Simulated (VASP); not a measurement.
# SnI2 (Fm-3m) in VASP: further runs, part 2 of 3

VASP 6.6.1. The steps go on from the part before.

## Step 3: Single point, PBE

Contents of INCAR:

```
PREC = Accurate ; ENCUT = 500
EDIFF = 1E-6 ; ISMEAR = 0
SIGMA = 0.01 ; LREAL = False
LASPH = True ; NELM = 120
ALGO = Normal ; ISIF = 2
LWAVE = False ; LCHARG = False
GGA = PE ; NBANDS = 21
GGA_COMPAT = False
```

Contents of KPOINTS:

```
Automatic mesh
0
Gamma
  4 4 4
```

Contents of POSCAR:

```
SnI2
1.0
    0.0000000000      3.9144023984      3.9144023984
    3.9144023984      0.0000000000      3.9144023984
    3.9144023984      3.9144023984      0.0000000000
Sn I
1 2
Direct
    0.0000000000      0.0000000000      0.0000000000
    0.2500000000      0.2500000000      0.2500000000
    0.7500000000      0.7500000000      0.7500000000
```

Potentials or basis: VASP PAW PBE potentials, release 64 (Sn_d, I).

Launch:

```console
$ cat potpaw_PBE.64/Sn_d/POTCAR potpaw_PBE.64/I/POTCAR > POTCAR
$ mpirun -np 1 vasp_std > vasp.out
```

OUTCAR:

```text
PREC = Accurate
   ENCUT = 500
   EDIFF = 1E-6
   ISMEAR = 0
   LREAL = False
   LASPH = True
   NELM = 120
   ISIF = 2
   GGA = PE

 ion  position               nearest neighbor table
   1  0.000  0.000  0.000-   3 3.39   3 3.39   3 3.39   2 3.39   3 3.39   2 3.39   2 3.39   2 3.39

   2  0.250  0.250  0.250-   1 3.39   1 3.39   1 3.39   1 3.39
   3  0.750  0.750  0.750-   1 3.39   1 3.39   1 3.39   1 3.39

  LATTYP: Found a face centered cubic cell.
 ALAT       =     7.8288047968

  Lattice vectors:

 A1 = (   0.0000000000,   3.9144023984,   3.9144023984)
 A2 = (   3.9144023984,   0.0000000000,   3.9144023984)
 A3 = (   3.9144023984,   3.9144023984,   0.0000000000)

Analysis of symmetry for initial positions (statically):
=====================================================================
 Subroutine PRICEL returns:
 Original cell was already a primitive cell.

 Routine SETGRP: Setting up the symmetry group for a
 face centered cubic supercell.

 Subroutine GETGRP returns: Found 48 space group operations
 (whereof 48 operations were pure point group operations)
 out of a pool of 48 trial point group operations.

The static configuration has the point symmetry O_h .

Analysis of symmetry for dynamics (positions and initial velocities):
=====================================================================
 Subroutine PRICEL returns:
 Original cell was already a primitive cell.

 Routine SETGRP: Setting up the symmetry group for a
 face centered cubic supercell.

 Subroutine GETGRP returns: Found 48 space group operations
 (whereof 48 operations were pure point group operations)
 out of a pool of 48 trial point group operations.

The dynamic configuration has the point symmetry O_h .

 Subroutine INISYM returns: Found 48 space group operations
 (whereof 48 operations are pure point group operations),
 and found     1 'primitive' translations

----------------------------------------------------------------------------------------

                                     Primitive cell

  volume of cell :     119.9572

  direct lattice vectors                    reciprocal lattice vectors
     0.000000000  3.914402398  3.914402398    -0.127733419  0.127733419  0.127733419
     3.914402398  0.000000000  3.914402398     0.127733419 -0.127733419  0.127733419
     3.914402398  3.914402398  0.000000000     0.127733419  0.127733419 -0.127733419

  length of vectors
     5.535800960  5.535800960  5.535800960     0.221240771  0.221240771  0.221240771

  position of ions in fractional coordinates (direct lattice)
     0.000000000  0.000000000  0.000000000
     0.250000000  0.250000000  0.250000000
     0.750000000  0.750000000  0.750000000

  ion indices of the primitive-cell ions
   primitive index   ion index
                 1           1
                 2           2
                 3           3

----------------------------------------------------------------------------------------

 KPOINTS: Automatic mesh

Automatic generation of k-mesh.
 Grid dimensions read from file:
 generate k-points for:    4    4    4

 Generating k-lattice:

  Cartesian coordinates                     Fractional coordinates (reciprocal lattice)
    -0.031933355  0.031933355  0.031933355     0.250000000  0.000000000  0.000000000
     0.031933355 -0.031933355  0.031933355     0.000000000  0.250000000  0.000000000
     0.031933355  0.031933355 -0.031933355     0.000000000  0.000000000  0.250000000

  Length of vectors
     0.055310193  0.055310193  0.055310193

  Shift w.r.t. Gamma in fractional coordinates (k-lattice)
     0.000000000  0.000000000  0.000000000

 Subroutine IBZKPT returns following result:
 ===========================================

 Found      8 irreducible k-points:

 Following reciprocal coordinates:
            Coordinates               Weight
  0.000000  0.000000  0.000000      1.000000
  0.250000  0.000000  0.000000      8.000000
  0.500000  0.000000  0.000000      4.000000
  0.250000  0.250000  0.000000      6.000000
  0.500000  0.250000  0.000000     24.000000
 -0.250000  0.250000  0.000000     12.000000
  0.500000  0.500000  0.000000      3.000000
 -0.250000  0.500000  0.250000      6.000000
   k-points           NKPTS =      8   k-points in BZ     NKDIM =      8   number of bands    NBANDS=     21
   number of dos      NEDOS =    301   number of ions     NIONS =      3
   total plane-waves  NPLWV =  64000
   dimension x,y,z NGX =    40 NGY =   40 NGZ =   40
   dimension x,y,z NGXF=    80 NGYF=   80 NGZF=   80
   ions per type =               1   2
   NGX,Y,Z   is equivalent  to a cutoff of  12.01, 12.01, 12.01 a.u.
   NGXF,Y,Z  is equivalent  to a cutoff of  24.02, 24.02, 24.02 a.u.
 SYSTEM =  unknown system
   PREC   = accura    normal or accurate (medium, high low for compatibility)
   ISTART =      0    job   : 0-new  1-cont  2-samecut
   ICHARG =      2    charge: 1-file 2-atom 10-const
   ISPIN  =      1    spin polarized calculation?
   LNONCOLLINEAR =      F non collinear calculations
   LSORBIT =      F    spin-orbit coupling
   LASPH  =      T    aspherical Exc in radial PAW
   ENCUT  =  500.0 eV  36.75 Ry    6.06 a.u.  10.09 10.09 10.09*2*pi/ulx,y,z
   NELM   =    120;   NELMIN=  2; NELMDL= -5     # of ELM steps
   EDIFF  = 0.1E-05   stopping-criterion for ELM
   LREAL  =      F    real-space projection
   EDIFFG = 0.1E-04   stopping-criterion for IOM
   NSW    =      0    number of steps for IOM
   IBRION =     -1    ionic relax: 0-MD 1-quasi-New 2-CG
   NFREE  =      0    steps in history (QN), initial steepest desc. (CG)
   ISIF   =      2    stress and relaxation
   ISYM   =      2    0-nonsym 1-usesym 2-fastsym
   POTIM  = 0.5000    time-step for ionic-motion
   TEBEG  =    0.0;   TEEND  =   0.0 temperature during run
   PSTRESS=    0.0 pullay stress
   NELECT =      28.0000    total number of electrons
   NUPDOWN=      -1.0000    fix difference up-down
   EMIN   =  10.00;   EMAX   =-10.00  energy-range for DOS
   EFERMI =   0.00;   METHOD = LEGACY
   ISMEAR =     0;   SIGMA  =   0.01  broadening in eV -4-tet -1-fermi 0-gaus
   EFERMI_NEDOS =   21; number of points for ismear=-14 and -15
   IALGO  =     38    algorithm
   IMIX   =      4    mixing-type and parameters
     AMIX     =   0.40;   BMIX     =  1.00
     AMIX_MAG =   1.60;   BMIX_MAG =  1.00
  volume/ion in A,a.u.               =      39.99       269.84
  Fermi-wavevector in a.u.,A,eV,Ry     =   1.007980  1.904807 13.823849  1.016024
  Thomas-Fermi vector in A             =   2.140819
   LORBIT       =      0    0 simple, 1 ext, 2 COOP (PROOUT), +10 PAW based schemes
   GGA     = PE    functional components
   LHFCALC =     F    Hartree Fock is set to
   AEXX    =    0.0000 exact exchange contribution
   IVDW    =     0    specifies the selected vdW correction
   LEPSILON=     F    determine dielectric tensor
   LRPA    =     F    only Hartree local field effects (RPA)
 non-spin polarized calculation
 Gauss-broadening in eV      SIGMA  =   0.01
  energy-cutoff  :      500.00
  volume of cell :      119.96
 maximum number of plane-waves:      3071
   NGX = 21   NGY = 21   NGZ = 21

 number of electron      28.0000009 magnetization

 Free energy of the ion-electron system (eV)
  ---------------------------------------------------
  ext. energy  EPLUGINS =         0.00000000
  ---------------------------------------------------
  free energy    TOTEN  =        -8.02959293 eV

  energy without entropy =       -8.02959293  energy(sigma->0) =       -8.02959293

 E-fermi :   3.3701     XC(G=0):  -8.2401

 val. band max:        3.3084695194   @ k =   0.5000   0.5000   0.0000
 cond. band min:       4.7504376011   @ k =   0.2500   0.2500   0.0000
 fundamental gap:      1.4419680817
 Fermi energy:         3.3701146494

 k-point     1 :       0.0000    0.0000    0.0000
  band No.  band energies     occupation
      1     -18.0422      2.00000
      2     -18.0422      2.00000
      3     -18.0396      2.00000
      4     -18.0396      2.00000
      5     -18.0396      2.00000
      6      -9.1129      2.00000
[... 13 lines left out ...]
     20       9.2682      0.00000
     21      13.3773      0.00000
[... 145 lines left out ...]
 k-point     8 :      -0.2500    0.5000    0.2500
  band No.  band energies     occupation
      1     -18.0423      2.00000
      2     -18.0420      2.00000
      3     -18.0400      2.00000
      4     -18.0400      2.00000
      5     -18.0386      2.00000
      6      -8.3683      2.00000
[... 13 lines left out ...]
     20      10.8113      0.00000
     21      11.1301      0.00000

------------------------ aborting loop because EDIFF is reached ----------------------------------------

  FORCE on cell =-STRESS in cart. coord.  units (eV):
  Direction    XX          YY          ZZ          XY          YZ          ZX
  --------------------------------------------------------------------------------------
  -------------------------------------------------------------------------------------
  Total        0.2364243      0.2364243      0.2364243     -0.0000000      0.0000000      0.0000000
  in kB        3.1577396      3.1577396      3.1577396     -0.0000000      0.0000000      0.0000000
  external PRESSURE =       3.1577396 kB  Pullay stress =       0.0000000 kB

 VOLUME and BASIS-vectors are now :
 -----------------------------------------------------------------------------
  energy-cutoff  :      500.00
  volume of cell :      119.96
      direct lattice vectors                 reciprocal lattice vectors
     0.000000000  3.914402398  3.914402398    -0.127733419  0.127733419  0.127733419
     3.914402398  0.000000000  3.914402398     0.127733419 -0.127733419  0.127733419
     3.914402398  3.914402398  0.000000000     0.127733419  0.127733419 -0.127733419

 POSITION                                       TOTAL-FORCE (eV/Angst)
 -----------------------------------------------------------------------------------
      0.00000      0.00000      0.00000        -0.000000     -0.000000     -0.000000
      1.95720      1.95720      1.95720         0.000000     -0.000000     -0.000000
      5.87160      5.87160      5.87160         0.000000      0.000000      0.000000
 -----------------------------------------------------------------------------------
    total drift:                               -0.000000      0.000000      0.000000

  FREE ENERGIE OF THE ION-ELECTRON SYSTEM (eV)
  ---------------------------------------------------
  free  energy   TOTEN  =        -8.0295929322 eV

  energy  without entropy=       -8.0295929322  energy(sigma->0) =       -8.02959293
```

OSZICAR:

```text
N       E                     dE             d eps       ncg     rms          rms(c)
DAV:   1     0.206495172123E+03    0.20650E+03   -0.11909E+04   336   0.128E+03
DAV:   2     0.137369684248E+02   -0.19276E+03   -0.18346E+03   381   0.310E+02
DAV:   3    -0.745784487104E+01   -0.21195E+02   -0.20961E+02   381   0.104E+02
DAV:   4    -0.827644230473E+01   -0.81860E+00   -0.81731E+00   391   0.223E+01
DAV:   5    -0.831499491490E+01   -0.38553E-01   -0.38552E-01   476   0.479E+00    0.383E+00
DAV:   6    -0.804313278452E+01    0.27186E+00   -0.57316E-01   386   0.404E+00    0.239E+00
DAV:   7    -0.802691621807E+01    0.16217E-01   -0.24182E-01   366   0.192E+00    0.109E+00
DAV:   8    -0.802981026250E+01   -0.28940E-02   -0.34700E-02   366   0.134E+00    0.277E-01
DAV:   9    -0.802955669406E+01    0.25357E-03   -0.77568E-03   401   0.554E-01    0.945E-02
DAV:  10    -0.802954409528E+01    0.12599E-04   -0.87059E-04   366   0.183E-01    0.486E-02
DAV:  11    -0.802958882770E+01   -0.44732E-04   -0.17715E-04   371   0.730E-02    0.238E-02
DAV:  12    -0.802959271368E+01   -0.38860E-05   -0.15746E-05   366   0.264E-02    0.183E-02
DAV:  13    -0.802959293221E+01   -0.21853E-06   -0.12185E-06   302   0.650E-03
   1 F= -.80295929E+01 E0= -.80295929E+01  d E =-.829175E-20
```

stdout:

```text
POSCAR found type information on POSCAR SnI
 POSCAR found :  2 types and       3 ions
 scaLAPACK will be used
 LDA part: xc-table for (Slater+PW92), standard interpolation
 POSCAR, INCAR and KPOINTS ok, starting setup
 FFT: planning ... GRIDC
 FFT: planning ... GRID_SOFT
 FFT: planning ... GRID
 WAVECAR not read
 entering main loop
```

Wall time 31 s (1 thread of Intel Xeon 8259CL, shared host); peak memory 0.24 GiB.

Results:

```yaml
Free_energy: -8.0296 eV
Pressure: 0.3 GPa
Band_gap_on_the_k_mesh: 1.44 eV (least direct gap 1.72 eV)
```

Levels at points of the mesh, in eV from the valence-band top:
| k point | band 12 | band 13 | band 14 | band 15 | band 16 | band 17 |
| --- | --- | --- | --- | --- | --- | --- |
| (0.00, 0.00, 0.00) | -1.31 | -1.31 | -1.31 | 1.76 | 1.76 | 1.76 |
| (0.50, 0.00, 0.00) | -1.75 | -1.75 | -0.27 | 2.90 | 2.90 | 3.52 |
| (0.50, 0.50, 0.00) | -0.35 | -0.35 | 0.00 | 1.72 | 3.65 | 3.65 |

Caveat: the structure was generated, so it needn't be the stable form of SnI2; spin-orbit coupling is left out, which moves the levels of the heavy elements.

## Step 4: Single point, PBEsol

Contents of INCAR:

```
PREC = Accurate
ENCUT = 500
EDIFF = 1E-6
ISMEAR = 0
SIGMA = 0.01
LREAL = False
LASPH = True
NELM = 120
ALGO = Normal
ISIF = 2
LWAVE = False
LCHARG = False
GGA = PS
NBANDS = 21
GGA_COMPAT = False
```

Contents of KPOINTS:

```
regular mesh
0
Gamma
  4 4 4
```

POSCAR is that of step 3.

Launch:

```console
$ cat potpaw_PBE.64/Sn_d/POTCAR potpaw_PBE.64/I/POTCAR > POTCAR
$ mpirun -np 1 vasp_std > vasp.out
```

Wall time 71 s (1 thread of Intel Xeon 8259CL, shared host); peak memory 0.24 GiB.

The run converged. Its results:

* Free energy: -8.8395 eV
* Pressure: -1.4 GPa
* Band gap on the k mesh: 1.36 eV (least direct gap 1.64 eV)

Levels at points of the mesh, in eV from the valence-band top:
```
           k point  band 10  band 11  band 12  band 13  band 14  band 15  band 16  band 17  band 18  band 19
(0.00, 0.00, 0.00)    -2.38    -2.38    -1.34    -1.34    -1.34     1.69     1.69     1.69     5.51     5.51
(0.50, 0.00, 0.00)    -2.48    -2.39    -1.77    -1.77    -0.28     2.85     2.85     3.47     6.24     6.82
(0.50, 0.50, 0.00)    -3.49    -1.61    -0.35    -0.35     0.00     1.64     3.61     3.61     5.54     6.88
```

Caveat: the structure was generated, so it needn't be the stable form of SnI2; the PAW data sets were made with another functional, which shifts forces and pressure a little; spin-orbit coupling is left out, which moves the levels of the heavy elements. A k mesh can miss the band edges.

(Continued in part 3 of 3.)
